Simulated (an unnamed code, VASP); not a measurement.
# GeSe (honeycomb GeSe, 1 layer) in two plane-wave programs

One calculation is typed for both programs; each brings its own data sets. How far apart do they land? Of the first pair: The structure shown is the start of the unnamed-code relaxation below; VASP solves that cell, so the two are compared at the walk's first step.

Calculated with the unnamed code; plane waves, with VASP 6.6.1 beside it; PBE and PBE with D3(BJ).

### 1. The starting structure

The cell holds 2 atoms: 1 Se and 1 Ge. Its edges and angles: a = 3.670 Å, b = 3.670 Å, c = 18.450 Å, α = 90.0°, β = 90.0°, γ = 120.0°. Vacuum lies along c.

### 2. The unnamed code: relaxation, PBE

The unnamed code runs on its default PAW (the set named soft_2) files.

The two programs are compared at the cell with which this relaxation starts, whose forces are those of its first step.

Contents of input.yaml:

```yaml
crystal:
  lattice:
    - [3.67, 0.0, 0.0]
    - [-1.835, 3.1783132319, 0.0]
    - [0.0, 0.0, 18.45]
  atoms:
    - { symbol: Se, position: [0.6666666667, 0.3333333333, 0.460704607] }
    - { symbol: Ge, position: [0.3333333333, 0.6666666667, 0.539295393] }
kpoints:
  mp_grid: { grid: [12, 12, 1] }
hamiltonian:
  xc: pbe
scf:
  occupations: { method: fermi_dirac, width: 0.05 }
  convergence: { dr2_threshold: 1.0e-08 }
efield:
  axis: 3
  dipole_correction: true
  ramp_position: 0.97
  ramp_width: 0.04
relax:
  f_tol: 0.01
  cell: { fix: [c, alpha, beta] }
output:
  write_potential: true
  write_density: true
  volumetric_format: npy
```

The run is started by

```console
$ dft run input.yaml --threads 4 --pin off --max-ram 16384MiB --backend cpu --events-out ev --progress --plain --runs-dir out
```

Numbers of over 12 decimals in the logs are rounded to 6 here.

The log of the run:

```text
Warning: relax.cell: scf.convergence.dr2_threshold = 1e-8 eV is looser than the 2e-10 eV advised for a relaxation that steers and ends on the stress (1e-10 eV for each atom of the cell: 2). What an SCF threshold leaves in a stress goes as its square root, and in the free energy as the threshold itself, and one threshold admits the most on a small cell: [figures from the program's tests cut] Set scf.convergence.dr2_threshold to 2e-10 eV or tighter. The threshold is an SCF's pass mark: one that does not reach it within its budget of iterations ends unconverged, or closes short of it on a stop that the run arms, and scf.convergence.dr2_threshold's page says what that costs each kind of run
Engine: dft, aarch64-unknown-linux-gnu
Pseudopotentials: kind: paw
Pseudopotential: Se, paw, valence charge 16, recommended cutoff 420 eV (normal), Se.paw
Pseudopotential: Ge, paw, valence charge 14, recommended cutoff 420 eV (normal), Ge.paw
Functional definition: PBE
  parameter kappa = 0.804
  parameter beta = 0.066725
  exchange = pbe_x(kappa = kappa, mu = beta*pi^2/3)
  correlation = pbe_c(beta = beta)
Crystal: 2 atoms, lattice volume = 215.208 Å³
Basis set: ecut = 420 eV, 4189 PW (Γ), exchange–correlation on 50×50×250 points (8 copies of the dense FFT grid, shifted against one another)
Bands: 19, of which v1, the nominal top of the filled ones, is band 15 counted from 1 (14 counted from 0)
Symmetry: 6 space group operations
Space group: P3m1 (ITA 156), of the structure as read, at distance tolerance 6.0e-5 Å
k-points: 19 of 144 (time reversal used)
Non-local potential: Se, projectors of the file, l = 0: 2, l = 1: 2, l = 2: 3, l = 3: 1
Non-local potential: Ge, projectors of the file, l = 0: 2, l = 1: 2, l = 2: 3, l = 3: 1
PAW form: soft (Blöchl's): semilocal exchange-correlation on the pseudo side does not see the compensation charge
PAW one-centre angular grid: Se, 590 points (default); XC on 64 Gauss nodes
PAW one-centre angular grid: Ge, 590 points (default); XC on 64 Gauss nodes
Initial density: superposition of atomic densities (neutral atoms: chi_scale 0, normalization atom), corrected by the library's trained network
Initial wavefunctions: pseudopotential atomic-orbital guess
Functional: x = pbe(κ = 0.804, μ = 0.219515), c = pbe(β = 0.066725)
SCF iter   1: F=—  HF=-9764.437055 eV  |F-HF|=—  |Δ(HF+E_count)|=         —  Δρ=9.73e-4  dr2=5.54e-3  ethr=1.77e-3  p=0.065 e·Å  D=5.43e-2 V/Å  ΔV_dip=-1.00 eV  dr2_dipole=2.20e-3  V_vac-E_F(+/−)=4.25/5.25 eV  ⟨swp⟩=6.9  Hψ=1942  notcnv=0
efield: sawtooth ramp at fractional position 0.9700 (set: `efield.ramp_position`, or a place that a band, a saddle search or an elastic batch's reference lends), width 0.0400; the density the first Hamiltonian is built on has a dipole p = 0.065 e·Å; the dipole correction subtracts the counter field D = 5.43e-2 V/Å, which shifts the + side's vacuum level by -1.00 eV against the − side's; the planar-averaged density in the ramp window peaks in size at 3.1e-5 e/Å³
preconditioner: auto → none  [insulator: Δε(μ)=2.321 eV  Ē_g=9.436 eV  σ=0.050 eV  W_gap=1.00  n_scr=10 (ndim 8)  ℏωp=8.0 eV  f_vac=0.719  D(μ)=0.00/eV (n_scr^D=0)  ε∞_Penn≈1.7]
SCF iter   2: F=—  HF=-9764.440465 eV  |F-HF|=—  |Δ(HF+E_count)|=   3.41e-3  Δρ=1.34e-3  dr2=2.56e-2  ethr=1.85e-5  p=0.028 e·Å  D=2.38e-2 V/Å  ΔV_dip=-0.44 eV  dr2_dipole=4.04e-3  V_vac-E_F(+/−)=4.49/4.93 eV  ⟨swp⟩=3.2  Hψ=779  notcnv=0
SCF iter   3: F=—  HF=-9764.437791 eV  |F-HF|=—  |Δ(HF+E_count)|=   2.67e-3  Δρ=6.10e-4  dr2=4.94e-3  ethr=1.85e-5  p=0.047 e·Å  D=3.98e-2 V/Å  ΔV_dip=-0.73 eV  dr2_dipole=1.59e-3  V_vac-E_F(+/−)=4.34/5.07 eV  ⟨swp⟩=2.9  Hψ=772  notcnv=0
SCF iter   4: F=—  HF=-9764.437334 eV  |F-HF|=—  |Δ(HF+E_count)|=   4.57e-4  Δρ=2.13e-4  dr2=3.18e-4  ethr=1.65e-5  p=0.037 e·Å  D=3.10e-2 V/Å  ΔV_dip=-0.57 eV  dr2_dipole=1.09e-4  V_vac-E_F(+/−)=4.38/4.95 eV  ⟨swp⟩=1.7  Hψ=388  notcnv=0
SCF iter   5: F=—  HF=-9764.437416 eV  |F-HF|=—  |Δ(HF+E_count)|=   8.28e-5  Δρ=5.58e-5  dr2=1.10e-5  ethr=1.06e-6  p=0.032 e·Å  D=2.73e-2 V/Å  ΔV_dip=-0.50 eV  dr2_dipole=2.58e-6  V_vac-E_F(+/−)=4.40/4.90 eV  ⟨swp⟩=2.0  Hψ=433  notcnv=0
SCF iter   6: F=—  HF=-9764.437446 eV  |F-HF|=—  |Δ(HF+E_count)|=   3.00e-5  Δρ=9.07e-6  dr2=1.74e-7  ethr=3.66e-8  p=0.032 e·Å  D=2.66e-2 V/Å  ΔV_dip=-0.49 eV  dr2_dipole=5.14e-10  V_vac-E_F(+/−)=4.40/4.89 eV  ⟨swp⟩=2.0  Hψ=495  notcnv=0
SCF iter   7: F=—  HF=-9764.437439 eV  |F-HF|=—  |Δ(HF+E_count)|=   7.94e-6  Δρ=2.92e-6  dr2=1.73e-8  ethr=5.82e-10  p=0.032 e·Å  D=2.66e-2 V/Å  ΔV_dip=-0.49 eV  dr2_dipole=2.94e-11  V_vac-E_F(+/−)=4.40/4.89 eV  ⟨swp⟩=2.3  Hψ=653  notcnv=0
[...]
SCF 3 converged in 6 iterations: F = -9764.437725 eV  dr2 = 1.46e-9
relax step   3: F+E_penalty+E_count = -9764.43772516 eV  Δ(F+E_penalty+E_count) = -2.866e-4 eV  max|allowed force component| = 1.192e-3 eV/Å  Δτ_max = 0.0037 Å  P = -0.006 GPa  Ω = 215.235 Å³  energy of the carried Pulay correction = -7.170e-7 eV  fix = [c, alpha, beta]  reactions: c -0.001 GPa  (6 SCF iters, accepted)
Initial wavefunctions: pseudopotential atomic-orbital guess (no wavefunctions were taken with the density)
iter 1 solved again at ethr=1.58e-7 eV; its pass at ethr=3.10e-3 eV (dr2=4.73e-5 eV) is discarded
SCF iter   1: F=—  HF=-9764.436292 eV  |F-HF|=—  |Δ(HF+E_count)|=         —  Δρ=7.24e-5  dr2=2.88e-7  ethr=1.58e-7  p=0.031 e·Å  D=2.58e-2 V/Å  ΔV_dip=-0.48 eV  dr2_dipole=2.57e-8  V_vac-E_F(+/−)=4.41/4.88 eV  ⟨swp⟩=3.4  Hψ=2832  notcnv=0
efield: sawtooth ramp at fractional position 0.9700 (set: `efield.ramp_position`, or a place that a band, a saddle search or an elastic batch's reference lends), width 0.0400; the density the first Hamiltonian is built on has a dipole p = 0.031 e·Å; the dipole correction subtracts the counter field D = 2.58e-2 V/Å, which shifts the + side's vacuum level by -0.48 eV against the − side's; the planar-averaged density in the ramp window peaks in size at 1.4e-5 e/Å³
preconditioner: auto → none  [insulator: Δε(μ)=2.305 eV  Ē_g=9.473 eV  σ=0.050 eV  W_gap=1.00  n_scr=10 (ndim 8)  ℏωp=8.0 eV  f_vac=0.718  D(μ)=0.00/eV (n_scr^D=0)  ε∞_Penn≈1.7]
SCF iter   2: F=—  HF=-9764.437260 eV  |F-HF|=—  |Δ(HF+E_count)|=   9.68e-4  Δρ=3.64e-5  dr2=4.58e-7  ethr=9.61e-10  p=0.031 e·Å  D=2.57e-2 V/Å  ΔV_dip=-0.47 eV  dr2_dipole=1.22e-7  V_vac-E_F(+/−)=4.41/4.88 eV  ⟨swp⟩=3.1  Hψ=677  notcnv=0
SCF iter   3: F=—  HF=-9764.437487 eV  |F-HF|=—  |Δ(HF+E_count)|=   2.27e-4  Δρ=2.58e-5  dr2=8.29e-7  ethr=9.61e-10  p=0.031 e·Å  D=2.59e-2 V/Å  ΔV_dip=-0.48 eV  dr2_dipole=1.46e-7  V_vac-E_F(+/−)=4.41/4.88 eV  ⟨swp⟩=2.4  Hψ=444  notcnv=0
SCF iter   4: F=—  HF=-9764.437672 eV  |F-HF|=—  |Δ(HF+E_count)|=   1.85e-4  Δρ=9.93e-6  dr2=1.08e-8  ethr=9.61e-10  p=0.031 e·Å  D=2.58e-2 V/Å  ΔV_dip=-0.48 eV  dr2_dipole=1.04e-9  V_vac-E_F(+/−)=4.41/4.88 eV  ⟨swp⟩=2.7  Hψ=506  notcnv=0
iter 5 met the thresholds in force, and the SCF goes on: an eigenvalue changes by 3.64 meV, over its tolerance of 3.16 meV (output.eigenvalues, Limitations)
SCF iter   5: F=-9764.437725 eV  HF=-9764.437715 eV  |F-HF|=9.65e-6  |Δ(HF+E_count)|=   4.37e-5  Δρ=3.34e-6  dr2=4.14e-9  ethr=3.33e-11  p=0.031 e·Å  D=2.58e-2 V/Å  ΔV_dip=-0.48 eV  dr2_dipole=5.28e-12  V_vac-E_F(+/−)=4.41/4.88 eV  ⟨swp⟩=13.6  Hψ=2428  notcnv=0
SCF iter   6: F=-9764.437725 eV  HF=-9764.437723 eV  |F-HF|=2.02e-6  |Δ(HF+E_count)|=   7.66e-6  Δρ=1.07e-6  dr2=8.86e-10  ethr=1.38e-11  p=0.031 e·Å  D=2.58e-2 V/Å  ΔV_dip=-0.48 eV  dr2_dipole=4.52e-12  V_vac-E_F(+/−)=4.41/4.88 eV  ⟨swp⟩=8.4  Hψ=2179  notcnv=0
SCF 4 converged in 6 iterations: F = -9764.437725 eV  dr2 = 8.86e-10
relax step   4: F+E_penalty+E_count = -9764.43772516 eV  Δ(F+E_penalty+E_count) = +7.758e-9 eV  max|allowed force component| = 1.180e-3 eV/Å  Δτ_max = 0.0000 Å  P = -0.006 GPa  Ω = 215.235 Å³  fix = [c, alpha, beta]  reactions: c -0.001 GPa  stress off target by 8.46e-3 GPa on what of the cell is left free  SCF on the basis re-selected at this cell (its energy is not comparable with the rows above)  (6 SCF iters)
basis re-selected at this cell: Δ(F+E_penalty+E_count) = +7.758e-9 eV, ΔP = +0.000 GPa vs the last step (what re-selecting the basis moved, of the pressure what is left beyond the Pulay correction that the steps carried, after the strain that the cell walked since its last selection, with what the two solves' SCF thresholds leave and, on support functions, any second-order correction that the steps lacked; it is no m [...]
WARN: The input density's exchange-correlation potential varies sharply where the density is thin. Do not read a vacuum level from v_tot or v_xc, or from such a field of the output density. On a cell that repeats whose density bears no net charge and no dipole along the vacuum's axis use v_es (v_loc + v_h of the components); under efield.dipole_correction with no amplitude use v_es + v_field, which holds any external [...]
SCF converged after 6 iterations
an eigenvalue changed by more than its tolerance at an iteration that met the thresholds in force, so the SCF went on 1 time: the last check found none over its tolerance
Free energy (F): -9764.437725 eV
Harris-Foulkes:  -9764.437723 eV  (|F-HF|=2.02e-6)
Internal energy: -9764.437725 eV  (E = F + TS)
E sigma→0 (E₀):  -9764.437725 eV
Fermi energy:    -1.736315 eV
Dipole field:    D = 0.025822 V/Å  (p = 0.030715 e·Å, saw-weighted, corrected)
Work function:   Φ+ = 4.4081 eV   Φ− = 4.8845 eV
Levels:          The Fermi level and band energies are counted from a zero that moves with the ramp; work functions are not
--- Per-component energies (eV) ---
  E_band       = -837.626296
  E_kinetic    = 226.970055
  E_local      = -19873.846981  (includes V_loc(G=0)·N_el)
  E_nonlocal   = -180.816979
  E_hartree    = 9618.759045
  E_xc         = -178.724034
  E_vxc        = -161.057835  (∫ρ·V_xc dr)
  E_paw        = -3926.964426  (= ΣΔE_a)
  E_vpaw       = -86.291860  (= ΣTr[D̂ρ^β])
  E_aug_tail   = -0.000284  (compensation charges beyond the density's cutoff)
  E_efield     = 0.000397  (sawtooth field / dipole correction)
  E_vefield    = -0.104884  (∫n·V_field dr)
  E_ewald      = 4550.185483
  E_smearing   = -0.000000  (= −TS)
  E_closure    = -0.000000  (closes the sum)
  Σ components = -9764.437725   (vs F -9764.437725, Δ=0.00e0)
--- Forces (eV/Å), atoms counted from 1 ---
  atom   1  Se    -0.00000000     0.00000000     0.00118473
  atom   2  Ge     0.00000000     0.00000000    -0.00117570
  max |Σ_I F_I| component: 9.03e-6 eV/Å
--- Stress (GPa, compression-positive) ---
       -0.008465       0.000000       0.000000
        0.000000      -0.008465       0.000000
        0.000000       0.000000      -0.001213
  P = ⅓ Tr σ = -0.0060 GPa (-0.060 kbar)
--- Band table (eV; the first three rows and the last of 19) ---
  k-point 0: bands = [... 11 lower, -9.2233, -3.1449, -2.9987, -2.9987, -0.4200, 1.6862, 1.6862, 2.3817]
  k-point 1: bands = [... 11 lower, -9.2033, -3.6760, -3.1311, -3.0324, 0.0180, 1.4490, 1.8089, 2.5032]
  k-point 2: bands = [... 11 lower, -9.1785, -4.7121, -3.4511, -2.9624, 0.0696, 1.5482, 2.0543, 2.8425]
  k-point 18: bands = [... 11 lower, -10.0872, -6.5302, -4.9361, -3.8141, -0.3356, 1.6803, 2.3715, 5.6475]
--- Relaxed structure (3 steps of the walk, 2 accepted, 1 SCFs on fresh bases) ---
  F+E_penalty+E_count = -9764.43772516 eV   max|allowed force component| = 1.180e-3 eV/Å   (the final SCF, on the basis selected at the relaxed cell)
  cell:  # Å, volume = 215.2354 Å³
    - [3.670231, 0, 0]
    - [-1.835115, 3.178513, 0]
    - [0, 0, 18.45]
  atoms:
    - { symbol: Se, position: [0.666667, 0.333333, 0.460907] }
    - { symbol: Ge, position: [0.333333, 0.666667, 0.539093] }
```

Elapsed: 8 s, on 4 threads of Arm Neoverse V1, shared host; peak memory 0.5 GiB.

### 3. VASP: single point, PBE, start cell, pair 1

The same cell, functional, mesh and smearing now go to VASP, with its own data sets.

Lines of VASP's logs that name or quote its potential files are left out.

Contents of INCAR:

```
SYSTEM = GeSe
PREC = Accurate
ENCUT = 410
EDIFF = 1E-06
NELM = 120
ISMEAR = -1
SIGMA = 0.05
LREAL = .FALSE.
ALGO = Normal
GGA = PE
NBANDS = 16
LORBIT = 11
LWAVE = .FALSE.
LCHARG = .FALSE.
ISIF = 2
LDIPOL = .TRUE.
IDIPOL = 3
DIPOL = 0.5 0.5 0.5
LVHAR = .TRUE.
LASPH = .TRUE.
GGA_COMPAT = .FALSE.
EFERMI = MIDGAP
NELMDL = -8
KPAR = 2
```

Contents of POSCAR:

```
GeSe
1.0
    3.6700000000      0.0000000000      0.0000000000
   -1.8350000000      3.1783130000      0.0000000000
    0.0000000000      0.0000000000     18.4500000000
Se Ge
1 1
Direct
    0.6666667191      0.3333334382      0.4607046070
    0.3333332809      0.6666665618      0.5392953930
```

Contents of KPOINTS:

```
Automatic mesh
0
Gamma
12 12 1
0 0 0
```

PAW data sets: Se and Ge_d (PBE family, release 64).

The run is started by

```console
$ mpirun -np 2 vasp_std
```

The log of the run:

```text
[banner, memory and clock lines left out]
running    2 mpi-ranks, on    1 nodes
 distrk:  each k-point on    1 cores,    2 groups
 distr:  one band on    1 cores,    1 groups

 POSCAR found type information on POSCAR SeGe
 POSCAR found :  2 types and       2 ions
 LDA part: xc-table for (Slater+PW92), standard interpolation
 POSCAR, INCAR and KPOINTS ok, starting setup
 FFT: planning ... GRIDC
 FFT: planning ... GRID_SOFT
 FFT: planning ... GRID
 WAVECAR not read
 entering main loop
       N       E                     dE             d eps       ncg     rms          rms(c)
DAV:   1     0.115345934284E+03    0.11535E+03   -0.83327E+03   632   0.106E+03
DAV:   2     0.650965730490E+01   -0.10884E+03   -0.10614E+03   760   0.246E+02
DAV:   3    -0.805468674571E+01   -0.14564E+02   -0.14532E+02   808   0.966E+01
DAV:   4    -0.848290316893E+01   -0.42822E+00   -0.42815E+00   760   0.196E+01
DAV:   5    -0.850607972832E+01   -0.23177E-01   -0.23176E-01   912   0.444E+00
DAV:   6    -0.850627940105E+01   -0.19967E-03   -0.19967E-03   792   0.342E-01
DAV:   7    -0.850629495439E+01   -0.15553E-04   -0.15553E-04   944   0.103E-01
DAV:   8    -0.850629515217E+01   -0.19778E-06   -0.19777E-06   704   0.925E-03    0.344E+00
DAV:   9    -0.840383953137E+01    0.10246E+00   -0.43771E-01   896   0.341E+00    0.228E+00
DAV:  10    -0.839105125591E+01    0.12788E-01   -0.10029E-01   680   0.184E+00    0.656E-01
DAV:  11    -0.838923650664E+01    0.18147E-02   -0.15824E-02   824   0.757E-01    0.133E-01
DAV:  12    -0.838885521066E+01    0.38130E-03   -0.18154E-03   840   0.265E-01    0.634E-02
DAV:  13    -0.838878600231E+01    0.69208E-04   -0.52980E-04   816   0.130E-01    0.325E-02
DAV:  14    -0.838877997749E+01    0.60248E-05   -0.11124E-04   800   0.638E-02    0.124E-02
DAV:  15    -0.838879847575E+01   -0.18498E-04   -0.40618E-05   792   0.345E-02    0.783E-03
DAV:  16    -0.838887387639E+01   -0.75401E-04   -0.27803E-05   712   0.186E-02    0.404E-03
DAV:  17    -0.838892852035E+01   -0.54644E-04   -0.80293E-06   680   0.100E-02    0.324E-03
DAV:  18    -0.838896221009E+01   -0.33690E-04   -0.36571E-06   600   0.721E-03    0.145E-03
DAV:  19    -0.838896971425E+01   -0.75042E-05   -0.54534E-07   624   0.704E-03    0.887E-04
DAV:  20    -0.838897821578E+01   -0.85015E-05   -0.13756E-06   536   0.266E-03    0.818E-04
DAV:  21    -0.838898208050E+01   -0.38647E-05   -0.55866E-08   648   0.128E-03    0.327E-04
DAV:  22    -0.838898979615E+01   -0.77157E-05   -0.55423E-07   584   0.153E-03    0.300E-04
DAV:  23    -0.838899125244E+01   -0.14563E-05   -0.72201E-08   560   0.849E-04    0.149E-04
DAV:  24    -0.838899174622E+01   -0.49378E-06   -0.21109E-08   544   0.645E-04
   1 F= -.83889917E+01 E0= -.83889917E+01  d E =-.572774E-10
```

Hardware: 2 MPI ranks of Intel Xeon Platinum 8375C at 2.90GHz (Ice Lake), shared host.

Parts of OUTCAR (step 3):

```text
ion  position               nearest neighbor table
   1  0.667  0.333  0.461-   2 2.57   2 2.57   2 2.57
   2  0.333  0.667  0.539-   1 2.57   1 2.57   1 2.57

  LATTYP: Found a hexagonal cell.
 ALAT       =     3.6700000000
 C/A-ratio  =     5.0272479564

 Subroutine GETGRP returns: Found  6 space group operations
 (whereof  6 operations were pure point group operations)

The static configuration has the point symmetry C_3v.

 Found     19 irreducible k-points:

   k-points           NKPTS =     19   k-points in BZ     NKDIM =     19   number of bands    NBANDS=     16

   dimension x,y,z NGX =    24 NGY =   24 NGZ =  126
   dimension x,y,z NGXF=    48 NGYF=   48 NGZF=  252

   ENCUT  =  410.0 eV  30.13 Ry    5.49 a.u.   6.06  6.06 30.46*2*pi/ulx,y,z

   NELECT =      20.0000    total number of electrons

 k-points in reciprocal lattice and weights: Automatic mesh
   0.00000000  0.00000000  0.00000000       0.007
   0.08333333  0.00000000  0.00000000       0.042
   0.16666667  0.00000000  0.00000000       0.042
   0.25000000  0.00000000  0.00000000       0.042
   0.33333333 -0.00000000  0.00000000       0.042
   0.41666667  0.00000000  0.00000000       0.042
   0.50000000  0.00000000  0.00000000       0.021
   0.08333333  0.08333333  0.00000000       0.042
   0.16666667  0.08333333  0.00000000       0.083
[...]
0.33333333  0.25000000  0.00000000       0.083
   0.33333333  0.33333333  0.00000000       0.014

 dipolmoment           0.000000      0.000000     -0.031489 electrons x Angstroem

 average (electrostatic) potential at core
       1 -61.2716       2 -82.0843

 E-fermi :  -2.6820

 k-point     1 :       0.0000    0.0000    0.0000
  band No.  band energies     occupation
    ...
      6     -17.0973      2.00000
      7     -10.1367      2.00000
      8      -4.0600      2.00000
      9      -3.8829      2.00000
     10      -3.8829      2.00000
     11      -1.3281      0.00000
     12       0.7823      0.00000
     13       0.7823      0.00000
     14       1.4805      0.00000
     15       1.8165      0.00000
    ...

 k-point     2 :       0.0833    0.0000    0.0000
  band No.  band energies     occupation
    ...
      6     -17.0271      2.00000
      7     -10.1165      2.00000
      8      -4.5641      2.00000
      9      -4.0153      2.00000
     10      -3.9455      2.00000
     11      -0.8903      0.00000
     12       0.5440      0.00000
     13       0.9034      0.00000
     14       1.6026      0.00000
     15       1.9398      0.00000
    ...

 k-point     3 :       0.1667    0.0000    0.0000
  band No.  band energies     occupation
    ...
      6     -16.8233      2.00000
      7     -10.0903      2.00000
      8      -5.6002      2.00000
      9      -4.3353      2.00000
     10      -3.8759      2.00000
     11      -0.8400      0.00000
     12       0.6365      0.00000
     13       1.1441      0.00000
     14       1.9424      0.00000
     15       2.2432      0.00000
    ...

  Total       -0.0953846     -0.0953846     -0.1257885      0.0000000     -0.0000000      0.0000000
  in kB       -0.7101167     -0.7101166     -0.9364667      0.0000000     -0.0000000      0.0000000
  external PRESSURE =      -0.7855667 kB  Pullay stress =       0.0000000 kB

  energy-cutoff  :      410.00
  volume of cell :      215.21
      direct lattice vectors                 reciprocal lattice vectors
     3.670000000  0.000000000  0.000000000     0.272479564  0.157316161  0.000000000
    -1.835000000  3.178313000  0.000000000     0.000000000  0.314632322  0.000000000
     0.000000000  0.000000000 18.450000000     0.000000000  0.000000000  0.054200542

 POSITION                                       TOTAL-FORCE (eV/Angst)
 -----------------------------------------------------------------------------------
      1.83500      1.05944      8.50000         0.000000      0.000000      0.044269
      0.00000      2.11888      9.95000        -0.000000      0.000000     -0.044269
 -----------------------------------------------------------------------------------
    total drift:                                0.000001      0.000096      0.001076

  FREE ENERGIE OF THE ION-ELECTRON SYSTEM (eV)
  ---------------------------------------------------
  free  energy   TOTEN  =        -8.3889917462 eV

  energy  without entropy=       -8.3889917462  energy(sigma->0) =       -8.38899175

 vacuum level on the upper side and lower side of the slab         1.758         2.246

 total charge
# of ion       s       p       d       tot
------------------------------------------
    1        1.481   2.289   0.033   3.803
    2        1.291   0.861  10.014  12.166
--------------------------------------------------
tot          2.773   3.150  10.046  15.969

[... 3 further parts left out ...]
```

(Part 1 of 2 ends here.)

[Lines on the potential files, build, host, timing and source positions are cut from VASP's logs without a mark.]

[Logs are printed without paths, hosts, clocks, repeated set-up lines and the standing remarks that a program may print on its own settings, such as how far it seeks lower states.]

[Hosts, paths, dates, database ids (printed as entryN), source tags and the programs' standing remarks are cut or masked in the printed files.]

[VASP runs that did not converge can be left out without a line of their own.]
